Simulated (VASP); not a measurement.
Calculation: rev-vdW-DF2, VASP's PBE PAW potentials (set 64) (plane waves; VASP).

VASP ran on this input.

INCAR:
```
AGGAC=0.0
ALGO=Normal
EDIFF=1E-7
ENCUT=520
GGA=MK
ISIF=2
ISMEAR=0
LASPH=.TRUE.
LCHARG=.FALSE.
LMAXMIX=4
LREAL=.FALSE.
LUSE_VDW=.TRUE.
LWAVE=.FALSE.
NELM=100
PARAM1=0.1234568
PARAM2=0.7114
PREC=Accurate
SIGMA=0.05
SYSTEM=TlCl
ZAB_VDW=-1.8867
```

**POSCAR**
```
TlCl
1
    3.7397322628     0.0000000000     0.0000000000
    0.0000000000     3.7397322628     0.0000000000
    0.0000000000     0.0000000000     3.7397322628
Tl Cl
1 1
Direct
  0.0000000000   0.0000000000   0.0000000000
  0.5000000000   0.5000000000   0.5000000000
```

### KPOINTS
```
Automatic mesh
0
Gamma
7 7 7
0 0 0
```

POTCAR, in this order: Tl_d Cl (PBE.64 set). Program: vasp_std.

Problem. Estimate the energy per atom (σ→0), pressure.

Solution. 
| Property | Value |
|---|---|
| energy per atom (σ→0) | -0.926 eV/atom |
| pressure | 2.02 GPa |

### OSZICAR
```
...
DAV:   7    -0.185339939630E+01    0.19179E-01   -0.12374E-01   602   0.200E+00    0.132E+00
DAV:   8    -0.185253013949E+01    0.86926E-03   -0.16819E-02   632   0.108E+00    0.200E-01
DAV:   9    -0.185218769119E+01    0.34245E-03   -0.12890E-03   656   0.240E-01    0.834E-02
DAV:  10    -0.185229599106E+01   -0.10830E-03   -0.36564E-04   584   0.124E-01    0.198E-02
DAV:  11    -0.185229469425E+01    0.12968E-05   -0.19228E-05   632   0.381E-02    0.755E-03
DAV:  12    -0.185229482434E+01   -0.13009E-06   -0.18310E-06   602   0.112E-02    0.246E-03
DAV:  13    -0.185229489489E+01   -0.70548E-07   -0.20249E-07   536   0.378E-03
   1 F= -.18522949E+01 E0= -.18522949E+01  d E =-.132123E-13
```

The compound is TlCl in the CsCl type structure. This cell is one point of a volume scan, at 0.94 of the reference volume.
